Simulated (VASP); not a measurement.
TaSi (relaxed from the NiAs structure, space group P6_3/mmc): computed properties

Method: PBEsol GGA, VASP's PBE PAW potentials (set 64) (plane waves; VASP 6.6.1).

```json
{
 "space_group": "P6_3/mmc (194)",
 "cell": "a = b = 3.0028 Å, c = 7.9954 Å, α = β = 90.00°, γ = 120.00°",
 "volume_per_atom": "15.61 Å^3/atom",
 "band gap (over mesh and band path)": "none (metal, semimetal or under 0.01 eV)",
 "band_gap_with_spin_orbit_coupling": "none (metallic)",
 "density": "11.12 g/cm³",
 "optical Γ-point spectrum": "111 (×2), 156, 208 (×2), 227 (×2), 367, 423 cm⁻¹",
 "C11": "95.7 GPa",
 "C12": "277 GPa",
 "C13": "183 GPa",
 "C33": "350 GPa",
 "C44": "126 GPa",
 "C66": "-90.6 GPa"
}
```

```cif
data_Si2Ta2
_chemical_formula_sum 'Ta2 Si2'
_space_group_name_H-M_alt 'P63/mmc'
_space_group_IT_number 194
_space_group_name_Hall '-P 6c 2c'
_cell_length_a 3.00283
_cell_length_b 3.00283
_cell_length_c 7.99541
_cell_angle_alpha 90.000
_cell_angle_beta 90.000
_cell_angle_gamma 120.000
loop_
_atom_site_label
_atom_site_type_symbol
_atom_site_symmetry_multiplicity
_atom_site_Wyckoff_symbol
_atom_site_fract_x
_atom_site_fract_y
_atom_site_fract_z
_atom_site_occupancy
Ta1 Ta 2 a 0.00000 0.00000 0.00000 1
Si1 Si 2 c 0.33333 0.66667 0.25000 1
```

Finite-difference elastic constants of metals are sensitive to mesh and smearing; shear constants can be off by tens of GPa. Unless said otherwise, spin-orbit coupling is left out, though it shifts the bands of the heavy elements here.

The structure was generated: TaSi was put into the NiAs type (P6_3/mmc), which need not be its known phase. It was relaxed first, which changed the volume by -28 %. Symmetry was kept, so distortions that lower it aren't found. The negative C66 (C11 below C12) means that this structure is elastically unstable against shear in the basal plane: it is held up only by its symmetry and isn't a minimum.
